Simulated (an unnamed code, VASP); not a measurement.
# Cross-check of LiMgOF between VASP and the unnamed code, part 2 of 2

Aim: how closely do two programs agree when they are given the same cell, functional and k mesh? The cell is generated by rule, not measured, and may not be a known phase. The two relaxations start from unlike cells of this crystal (the structure described is the unnamed code's start), so only their ends are compared.

VASP 6.6.1 and the unnamed code.

So far: Set-up; VASP: relaxation of cell and atoms, LDA, pair 1; the unnamed code: relaxation of cell and atoms, LDA, pair 1; Side by side.

### Step 5. The unnamed code: relaxation of cell and atoms, LDA, pair 2

Level of this step: the unnamed code beside VASP: Kohn-Sham DFT, plane waves, LDA (unnamed code).

The relaxed volume is the usual yardstick between codes: in a stiff, nearly cubic crystal its relative difference is about their pressure difference at one cell divided by the bulk modulus. This pair takes another composition, Li3MgOF3, with 8 atoms.

The two relaxations start from unlike cells of this crystal, so only their ends are compared.

The input, input.yaml:

```yaml
crystal:
  lattice:
    - [2.9150477054, 0.0, 0.0]
    - [0.0, 2.9150477054, 0.0]
    - [0.0, 0.0, 8.0603324439]
  atoms:
    - { symbol: Li, position: [0.0, 0.0, 0.1337930616] }
    - { symbol: F, position: [0.5, 0.5, 0.1337930616] }
    - { symbol: Li, position: [0.5, 0.5, 0.3779310205] }
    - { symbol: F, position: [0.0, 0.0, 0.3779310205] }
    - { symbol: Li, position: [0.0, 0.0, 0.6220689795] }
    - { symbol: F, position: [0.5, 0.5, 0.6220689795] }
    - { symbol: Mg, position: [0.5, 0.5, 0.8662069384] }
    - { symbol: O, position: [0.0, 0.0, 0.8662069384] }
kpoints:
  mp_grid: { grid: [8, 8, 4] }
hamiltonian:
  xc: lda
  pseudopotentials: { kind: paw, paw: { folder: soft_1 }, xc_functional: pbe }
scf:
  occupations: { method: fermi_dirac, width: 0.02 }
relax:
  f_tol: 0.015
  max_steps: 100
  cell: {}
```

Started as:

```bash
> dft run input.yaml --threads 4 --pin off --max-ram 17510MiB --backend cpu --events-out ev --progress --plain --runs-dir out
```

Numbers of over 12 decimals in the logs are rounded to 6 here.

What it wrote:

```text
[...]
Crystal: 8 atoms, lattice volume = 68.493 Å³
Basis set: ecut = 420 eV, 1327 PW (Γ)
Bands: 31, of which v1, the nominal top of the filled ones, is band 23 counted from 1 (22 counted from 0)
Symmetry: 8 space group operations
[...]
k-points: 45 of 256 (time reversal used)
[...]
- [0, 2.839340, 0.0]
    - [0, 0.0, 7.950745]
  atoms:
    - { symbol: Li, position: [0, 0, 0.128782] }
    - { symbol: F, position: [0.500000, 0.500000, 0.134821] }
    - { symbol: Li, position: [0.500000, 0.500000, 0.374962] }
    - { symbol: F, position: [0, 0, 0.375083] }
    - { symbol: Li, position: [0, 0, 0.621087] }
    - { symbol: F, position: [0.500000, 0.500000, 0.615249] }
    - { symbol: Mg, position: [0.500000, 0.500000, 0.874991] }
    - { symbol: O, position: [0, 0, 0.875027] }
[key lines of the parts left out:]
SCF converged after 6 iterations
Free energy (F): -5455.919392 eV
Fermi energy:    8.023465 eV
P = ⅓ Tr σ = -0.0271 GPa (-0.271 kbar)
```

It took 15 s on 4 threads of Arm Neoverse V2, shared host; peak memory 0.38 GiB.

### Step 6. VASP: relaxation of cell and atoms, LDA, pair 2

Its own start cell and the same functional (in two slightly different forms), mesh and smearing now go to VASP, with its own data sets.

The input, INCAR:

```
SYSTEM = Li3MgOF3
PREC = Accurate
ENCUT = 750
EDIFF = 1E-07
NELM = 120
ISMEAR = -1
SIGMA = 0.02
LREAL = .FALSE.
ALGO = Normal
GGA = PW92
NBANDS = 27
LORBIT = 11
LWAVE = .FALSE.
LCHARG = .FALSE.
ISIF = 3
IBRION = 2
NSW = 80
EDIFFG = -0.005
LASPH = .TRUE.
GGA_COMPAT = .FALSE.
NELMIN = 4
EFERMI = MIDGAP
KPAR = 4
```

The input, POSCAR:

```
Li3MgOF3
1.0
    2.8336027705      0.0000000000      0.0000000000
    0.0000000000      2.8336027705      0.0000000000
    0.0000000000      0.0000000000      7.9166756517
Li F Mg O
3 3 1 1
Direct
    0.0000000000      0.0000000000      0.1285154663
    0.5000000000      0.5000000000      0.3749810653
    0.0000000000      0.0000000000      0.6214419501
    0.5000000000      0.5000000000      0.1343322526
    0.0000000000      0.0000000000      0.3750093717
    0.5000000000      0.5000000000      0.6156907215
    0.5000000000      0.5000000000      0.8750083913
    0.0000000000      0.0000000000      0.8750212774
```

The input, KPOINTS:

```
Automatic mesh
0
Gamma
8 8 4
0 0 0
```

The projector-augmented-wave data sets are Li_sv, F, Mg and O (LDA family, release 64).

Started as:

```bash
> mpirun -np 4 vasp_std
```

What it wrote:

```text
[banner, memory and clock lines left out]
running    4 mpi-ranks, on    1 nodes
[...]
[... a notice as in an earlier step ...]

 LDA part: xc-table for (Slater(with rela. corr.)+PW92), standard interpolation
 POSCAR, INCAR and KPOINTS ok, starting setup
[...]
entering main loop
       N       E                     dE             d eps       ncg     rms          rms(c)
DAV:   1     0.323013501001E+03    0.32301E+03   -0.25253E+04  2430   0.196E+03
DAV:   2    -0.227925114153E+02   -0.34581E+03   -0.33878E+03  2744   0.451E+02
DAV:   3    -0.443444384612E+02   -0.21552E+02   -0.21361E+02  3578   0.979E+01
DAV:   4    -0.480139170642E+02   -0.36695E+01   -0.36654E+01  4240   0.234E+01
[...]
DAV:  13    -0.447756875766E+02    0.16497E-05   -0.42065E-06  3316   0.231E-02    0.296E-03
DAV:  14    -0.447756874326E+02    0.14396E-06   -0.13100E-06  3325   0.894E-03    0.979E-04
DAV:  15    -0.447756874272E+02    0.54220E-08   -0.13723E-07  2431   0.258E-03
   1 F= -.44775687E+02 E0= -.44775687E+02  d E =-.447757E+02
[...]
N       E                     dE             d eps       ncg     rms          rms(c)
DAV:   1    -0.447761169516E+02   -0.42952E-03   -0.63595E-03  2537   0.626E-01    0.159E-01
DAV:   2    -0.447757391783E+02    0.37777E-03   -0.14266E-03  2587   0.275E-01    0.284E-02
DAV:   3    -0.447757336659E+02    0.55124E-05   -0.39778E-05  3032   0.425E-02    0.171E-02
DAV:   4    -0.447757292626E+02    0.44033E-05   -0.64523E-06  3988   0.195E-02    0.327E-03
DAV:   5    -0.447757291115E+02    0.15115E-06   -0.88838E-07  3116   0.760E-03    0.871E-04
DAV:   6    -0.447757291069E+02    0.45452E-08   -0.57078E-08  1541   0.180E-03
   2 F= -.44775729E+02 E0= -.44775729E+02  d E =-.416798E-04
 trial-energy change:   -0.000042  1 .order   -0.000042   -0.000069   -0.000014
 step:   1.2604(harm=  1.2604)  dis= 0.00012  next Energy=   -44.775731 (dE=-0.435E-04)
 reached required accuracy - stopping structural energy minimisation
```

From OUTCAR (step 6):

```text
  Total       -0.0147113     -0.0147113     -0.0076899      0.0000000      0.0000000      0.0000000
  in kB       -0.3712112     -0.3712112     -0.1940410      0.0000000      0.0000000      0.0000000
  external PRESSURE =      -0.3121545 kB  Pullay stress =       0.0000000 kB

 POSITION                                       TOTAL-FORCE (eV/Angst)
 -----------------------------------------------------------------------------------
      0.00000      0.00000      1.01710        -0.000000     -0.000000      0.000023
      1.41623      1.41623      2.96774        -0.000000      0.000000      0.000577
      2.83247      0.00000      4.91834        -0.000000     -0.000000      0.001316
      1.41623      1.41623      1.06306         0.000000     -0.000000      0.000123
      2.83247      0.00000      2.96789         0.000000     -0.000000     -0.000310
      1.41623      1.41623      4.87277        -0.000000      0.000000     -0.000846
      1.41623      1.41623      6.92502        -0.000000     -0.000000     -0.000176
      0.00000      0.00000      6.92511        -0.000000     -0.000000     -0.000707
 -----------------------------------------------------------------------------------
    total drift:                                0.000000      0.000000     -0.000011

  FREE ENERGIE OF THE ION-ELECTRON SYSTEM (eV)
  ---------------------------------------------------
  free  energy   TOTEN  =       -44.7757291069 eV

  energy  without entropy=      -44.7757291069  energy(sigma->0) =      -44.77572911

[... 1 part as in an earlier step ...]

[... 3 further parts left out ...]
[key lines of the parts left out:]
E-fermi :   5.2930
```

### Step 7. Differences

What differs besides the data sets and the points named for the pairs above, as far as they apply: the data sets hold 46 valence electrons in the unnamed code (on its PAW soft_1 files) and 38 in VASP. Total energies have different zeros and are not compared.

The two programs side by side:

```csv
quantity,unnamed code,VASP,difference
volume (Å³),64.10,63.50,+0.95 %
"edge a after relaxation, in the typed setting (Å)",2.839,2.833,+0.24 %
"edge c after relaxation, in the typed setting (Å)",7.951,7.914,+0.46 %
```

### Step 8. The unnamed code: relaxation of cell and atoms, LDA, pair 3

The relaxed volume is the usual yardstick between codes: in a stiff, nearly cubic crystal its relative difference is about their pressure difference at one cell divided by the bulk modulus. Its start cell is another than that of the pair before, and may be another structure of the material.

The two relaxations start from unlike cells of this crystal, so only their ends are compared.

input.yaml, the sections that differ from step 5:

```yaml
crystal:
  lattice:
    - [2.9150477054, 0.0, 0.0]
    - [0.0, 2.9150477054, 0.0]
    - [0.0, 0.0, 8.4383324439]
  atoms:
    - { symbol: Li, position: [0.0, 0.0, 0.1277997238] }
    - { symbol: F, position: [0.5, 0.5, 0.1277997238] }
    - { symbol: Mg, position: [0.5, 0.5, 0.3610013811] }
    - { symbol: O, position: [0.0, 0.0, 0.3610013811] }
    - { symbol: Mg, position: [0.0, 0.0, 0.6166008287] }
    - { symbol: O, position: [0.5, 0.5, 0.6166008287] }
    - { symbol: Mg, position: [0.5, 0.5, 0.8722002762] }
    - { symbol: O, position: [0.0, 0.0, 0.8722002762] }
# kpoints, hamiltonian, scf, relax: as in step 5
```

Started as:

```bash
> dft run input.yaml --threads 4 --pin off --max-ram 17510MiB --backend cpu --events-out ev --progress --plain --runs-dir out
```

What it wrote:

```text
[...]
Crystal: 8 atoms, lattice volume = 71.705 Å³
Basis set: ecut = 420 eV, 1377 PW (Γ)
Bands: 37, of which v1, the nominal top of the filled ones, is band 29 counted from 1 (28 counted from 0)
Symmetry: 8 space group operations
[...]
k-points: 45 of 256 (time reversal used)
[...]
- [0, 2.912775, 0.0]
    - [0, 0.0, 8.235215]
  atoms:
    - { symbol: Li, position: [0, 0, 0.119402] }
    - { symbol: F, position: [0.500000, 0.500000, 0.119402] }
    - { symbol: Mg, position: [0.500000, 0.500000, 0.367284] }
    - { symbol: O, position: [0, 0.0, 0.363418] }
    - { symbol: Mg, position: [0, 0, 0.619400] }
    - { symbol: O, position: [0.500000, 0.500000, 0.619399] }
    - { symbol: Mg, position: [0.500000, 0.500000, 0.871517] }
    - { symbol: O, position: [0, 0.0, 0.875382] }
[key lines of the parts left out:]
SCF converged after 5 iterations
Free energy (F): -8378.644719 eV
Fermi energy:    9.719253 eV
P = ⅓ Tr σ = -0.0066 GPa (-0.066 kbar)
```

It took 16 s on 4 threads of Arm Neoverse V2, shared host; peak memory 0.39 GiB.

### Step 9. VASP: relaxation of cell and atoms, LDA, pair 3

Its own start cell and the same functional (in two slightly different forms), mesh and smearing now go to VASP, with its own data sets.

Changes to INCAR since step 6:

```diff
@@ -1,2 +1,2 @@
-SYSTEM = Li3MgOF3
+SYSTEM = LiMg3O3F
 PREC = Accurate
@@ -10,3 +10,3 @@
 GGA = PW92
-NBANDS = 27
+NBANDS = 25
 LORBIT = 11
```

The input, POSCAR:

```
LiMg3O3F
1.0
    2.9024363761      0.0000000000      0.0000000000
    0.0000000000      2.9024363761      0.0000000000
    0.0000000000      0.0000000000      8.1955419264
Li F Mg O
1 1 3 3
Direct
    0.0000000000      0.0000000000      0.1194424887
    0.5000000000      0.5000000000      0.1193946224
    0.5000000000      0.5000000000      0.3670921038
    0.0000000000      0.0000000000      0.6194071942
    0.5000000000      0.5000000000      0.8717151202
    0.0000000000      0.0000000000      0.3633350446
    0.5000000000      0.5000000000      0.6193730220
    0.0000000000      0.0000000000      0.8754452952
```

KPOINTS is that of step 6.

Started as:

```bash
> mpirun -np 4 vasp_std
```

What it wrote:

```text
[... set-up lines as in an earlier step ...]
 entering main loop
       N       E                     dE             d eps       ncg     rms          rms(c)
DAV:   1     0.231937175116E+03    0.23194E+03   -0.21804E+04  2250   0.176E+03
DAV:   2    -0.398420869454E+02   -0.27178E+03   -0.26338E+03  2649   0.353E+02
DAV:   3    -0.557966947800E+02   -0.15955E+02   -0.15890E+02  3580   0.799E+01
DAV:   4    -0.561453547722E+02   -0.34866E+00   -0.34811E+00  3077   0.905E+00
[...]
DAV:  13    -0.506820219890E+02    0.27335E-05   -0.19489E-05  2806   0.360E-02    0.213E-03
DAV:  14    -0.506820219930E+02   -0.40200E-08   -0.12526E-06  2970   0.871E-03    0.126E-03
DAV:  15    -0.506820219738E+02    0.19253E-07   -0.13171E-07  1948   0.315E-03
   1 F= -.50682022E+02 E0= -.50682022E+02  d E =-.506820E+02
[...]
N       E                     dE             d eps       ncg     rms          rms(c)
DAV:   1    -0.506821064867E+02   -0.84494E-04   -0.16063E-03  2298   0.312E-01    0.660E-02
DAV:   2    -0.506820341531E+02    0.72334E-04   -0.26053E-04  2343   0.115E-01    0.121E-02
DAV:   3    -0.506820326266E+02    0.15265E-05   -0.64269E-06  2720   0.186E-02    0.659E-03
DAV:   4    -0.506820317448E+02    0.88177E-06   -0.10238E-06  3399   0.819E-03    0.133E-03
DAV:   5    -0.506820317218E+02    0.22983E-07   -0.10184E-07  1588   0.244E-03
   2 F= -.50682032E+02 E0= -.50682032E+02  d E =-.974806E-05
 trial-energy change:   -0.000010  1 .order   -0.000010   -0.000021    0.000000
 step:   0.9861(harm=  0.9878)  dis= 0.00013  next Energy=   -50.682032 (dE=-0.975E-05)
 reached required accuracy - stopping structural energy minimisation
```

Hardware: 4 MPI ranks of Intel Xeon Platinum 8488C (Sapphire Rapids), shared host.

Parts of OUTCAR (step 9):

```text
  Total        0.0097901      0.0097901     -0.0060934      0.0000000      0.0000000     -0.0000000
  in kB        0.2273141      0.2273141     -0.1414818      0.0000000      0.0000000     -0.0000000
  external PRESSURE =       0.1043822 kB  Pullay stress =       0.0000000 kB

 POSITION                                       TOTAL-FORCE (eV/Angst)
 -----------------------------------------------------------------------------------
     -0.00000      0.00000      0.97853         0.000000      0.000000     -0.001437
      1.45105      1.45105      0.97823        -0.000000     -0.000000      0.000535
      1.45105      1.45105      3.00762         0.000000     -0.000000     -0.000608
      2.90210      0.00000      5.07475        -0.000000      0.000000      0.000074
      1.45105      1.45105      7.14193        -0.000000      0.000000      0.000287
     -0.00000      0.00000      2.97682         0.000000      0.000000     -0.000758
      1.45105      1.45105      5.07468        -0.000000     -0.000000      0.000315
     -0.00000      0.00000      7.17257        -0.000000      0.000000      0.001591
 -----------------------------------------------------------------------------------
    total drift:                                0.000000      0.000000      0.000043

  FREE ENERGIE OF THE ION-ELECTRON SYSTEM (eV)
  ---------------------------------------------------
  free  energy   TOTEN  =       -50.6820317218 eV

  energy  without entropy=      -50.6820317218  energy(sigma->0) =      -50.68203172

[... 1 part as in an earlier step ...]

[... 3 further parts left out ...]
[key lines of the parts left out:]
E-fermi :   5.5762
```

### Step 10. Comparison

What differs besides the data sets and the points named for the pairs above, as far as they apply: the data sets hold 58 valence electrons in the unnamed code (on its PAW soft_1 files) and 34 in VASP. Total energies have different zeros and are not compared.

Both answers:

```csv
quantity,unnamed code,VASP,difference
volume (Å³),69.87,69.00,+1.26 %
"edge a after relaxation, in the typed setting (Å)",2.913,2.902,+0.37 %
"edge c after relaxation, in the typed setting (Å)",8.235,8.193,+0.52 %
```

### Step 11. Further runs

Further runs change the set-up of one program: the unnamed code's method, potentials or start, or VASP's data sets, cutoff or form of LDA. The table gives the unnamed code less VASP for each quantity, since a change that brings one quantity closer may part another.

```csv
run,volume (%),"edge a after relaxation, in the typed setting (%)","edge c after relaxation, in the typed setting (%)"
as above,1.3,0.37,0.52
"VASP with the data sets Li_sv, F, Mg_sv and O",0.21,0.055,0.097
```

### Step 12. Outcome

| Item | Value |
| --- | --- |
| difference in volume (relaxation of cell and atoms, LDA, pair 1) | 1.2 % |
| difference in volume (relaxation of cell and atoms, LDA, pair 2) | 0.95 % |
| difference in volume (relaxation of cell and atoms, LDA, pair 3) | 1.3 % |

In words: The difference in volume is 1.3 % (relaxation of cell and atoms, LDA, pair 3), at about the 1.2 % picked in this series as the mark of a large difference, as far as the stopping tolerances let one tell. The data sets hold unlike numbers of valence electrons (26 in the unnamed code and 18 in VASP, 46 in the unnamed code and 38 in VASP and 58 in the unnamed code and 34 in VASP), so part of the differences may come from the potentials. Relaxation of cell and atoms, LDA, pair 3, VASP with the data sets Li_sv, F, Mg_sv and O: the difference in volume goes from 1.3 to 0.21 %; the difference in edge a after relaxation, in the typed setting goes from 0.37 to 0.055 %; the difference in edge c after relaxation, in the typed setting goes from 0.52 to 0.097 %. 3 further pairs of this series are not shown here. Such differences can come from data sets, numerical settings and the points named under the comparisons, not from the functional's error against experiment.

[Lines on the potential files, build, host, timing and source positions are cut from VASP's logs without a mark.]

[Logs are printed without paths, hosts, clocks, repeated set-up lines and the standing remarks that a program may print on its own settings, such as how far it seeks lower states.]

[Hosts, paths, dates, database ids (printed as entryN), source tags and the programs' standing remarks are cut or masked in the printed files.]

[VASP runs that did not converge can be left out without a line of their own.]
